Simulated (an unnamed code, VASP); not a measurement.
## Two plane-wave programs on SbAu3S3

INCAR

```
PREC     = Accurate       # precision mode
ENCUT    = 600            # plane-wave cutoff, eV
EDIFF    = 1E-7           # SCF threshold, eV
ISMEAR   = 0              # smearing method
SIGMA    = 0.15           # smearing width, eV
LREAL    = F              # projectors in reciprocal space
LASPH    = T              # aspherical terms in the spheres
NELM     = 80             # most SCF steps
ALGO     = Normal         # electronic algorithm
ISIF     = 3              # what is computed and relaxed
LWAVE    = F              # write WAVECAR
LCHARG   = F              # write CHGCAR
GGA      = PE             # functional
IBRION   = 2              # ionic algorithm
NSW      = 36             # ionic steps
EDIFFG   = -0.08          # ionic threshold
```

File KPOINTS:

```
Automatic mesh
0
Gamma
  2 2 3
```

Contents of POSCAR:

```
SbAu3S3
1.0
    6.1999864800      0.0000000000      0.0000000000
   -3.0999932400      5.3693457900      0.0000000000
    0.0000000000      0.0000000000      5.0248870100
Sb S Au
1 3 3
Direct
    0.0000000000      0.0000000000      0.0000000000
    0.5000000000      0.0000000000      0.5000000000
    0.0000000000      0.5000000000      0.5000000000
    0.5000000000      0.5000000000      0.5000000000
    0.3333333300      0.6666666700      0.0262150800
    0.6666666700      0.3333333300      0.9737849200
    0.0000000000      0.0000000000      0.5000000000
```

Input for the unnamed code:

```yaml
crystal:
  lattice:
    - [6.19998648, 0.0, 0.0]
    - [-3.09999324, 5.36934579, 0.0]
    - [0.0, 0.0, 5.02488701]
  atoms:
    - { symbol: Sb, position: [0.0, 0.0, 0.0] }
    - { symbol: S, position: [0.5, 0.0, 0.5] }
    - { symbol: S, position: [0.0, 0.5, 0.5] }
    - { symbol: S, position: [0.5, 0.5, 0.5] }
    - { symbol: Au, position: [0.33333333, 0.66666667, 0.02621508] }
    - { symbol: Au, position: [0.66666667, 0.33333333, 0.97378492] }
    - { symbol: Au, position: [0.0, 0.0, 0.5] }
basis:
  ecutwfc: 420
kpoints:
  mp_grid: { grid: [2, 2, 3] }
hamiltonian:
  xc: pbe
scf:
  occupations: { method: gaussian, width: 0.15 }
  lower_state_search: "off"
output:
  forces: true
  stress: true
  eigenvalues: true
relax:
  adjacent_minimum: "off"
  f_tol: 0.08
  max_steps: 16
  cell: { stress_tol: 0.8 }
```

Alike in both runs: task relaxation of cell and atoms; functional PBE; k mesh 2 × 2 × 3; occupations gaussian, width 0.15 eV; no spin polarisation.

```csv
,VASP,unnamed code
version,VASP 6.6.1,unnamed code
potentials or method,"VASP PAW PBE potentials, release 64 (Sb, S, Au)","scalar-relativistic, plane waves, PAW"
plane-wave cutoff (eV),600,420
valence electrons in the cell,56,90
```

The unnamed code gave:

```
gap on the k mesh at the Fermi level, each at its own relaxed structure (eV) : none
relaxed volume (Å³/atom)                                                     : 19.72
relaxed cell length with the largest relative difference (Å)                 : 5.783
energy change over the relaxation (meV/atom)                                 : -415
```

Problem. Estimate VASP's values.

Solution. gap on the k mesh at the Fermi level, each at its own relaxed structure (eV): none; relaxed volume (Å³/atom): 19.69; relaxed cell length with the largest relative difference (Å): 5.959; energy change over the relaxation (meV/atom): -406.

A gap of «none» marks a metal or a gap that the smearing closes. The two sets of potentials don't hold the same shells in valence.

Caveats: the k mesh is coarse (spacing up to 0.59 Å⁻¹), so the values aren't converged; the volume moved by over 15 % (VASP). The runs have no spin-orbit coupling, so splittings on Au, Sb are missing.

Run times:

- unnamed code: 19 s of wall time on 1 thread of an Arm Neoverse V1, started by `dft run input.yaml --threads 1 --pin off --max-ram 2560MiB --backend cpu --events-out ev --progress --plain --runs-dir out`.

Each time is that of a single run on a shared host, so it is rough. The unnamed code's time covers its whole relaxation, of 7 steps. The unnamed code was a development build.
